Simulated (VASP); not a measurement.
OSZICAR of a VASP run on Li$_{2}$S (antifluorite):

**OSZICAR**
```
       N       E                     dE             d eps       ncg     rms          rms(c)
DAV:   1    -0.144030504638E+02   -0.14403E+02   -0.21872E-01   320   0.519E+00    0.977E-01
DAV:   2    -0.144054854722E+02   -0.24350E-02   -0.93945E-03   428   0.919E-01    0.710E-01
DAV:   3    -0.144052845109E+02    0.20096E-03   -0.33593E-04   474   0.198E-01    0.417E-01
DAV:   4    -0.144051750150E+02    0.10950E-03   -0.40420E-05   420   0.596E-02    0.237E-01
DAV:   5    -0.144051430332E+02    0.31982E-04   -0.26078E-05   500   0.413E-02    0.132E-01
DAV:   6    -0.144051344393E+02    0.85939E-05   -0.62427E-06   460   0.223E-02    0.715E-02
DAV:   7    -0.144051320844E+02    0.23549E-05   -0.17861E-06   302   0.133E-02    0.377E-02
DAV:   8    -0.144051315389E+02    0.54545E-06   -0.61739E-07   198   0.904E-03
   1 F= -.14405132E+02 E0= -.14405132E+02  d E =-.252290E-21
       N       E                     dE             ncg
```

Question: Which electronic solver shows in the log?

Answer: It is blocked Davidson (ALGO = Normal, or the opening steps of other solvers). The INCAR had ALGO = Normal.

Question: Can the final energy be trusted as converged?

Answer: The calculation finished and met its thresholds. It stopped with EDIFF = 1E-6, NELM = 60 (PBE0 hybrid, plane waves, VASP's PBE PAW potentials (set 64)).

The compound is Li2S in the antifluorite structure. It was relaxed first. The cell's shape comes from a PBE relaxation.
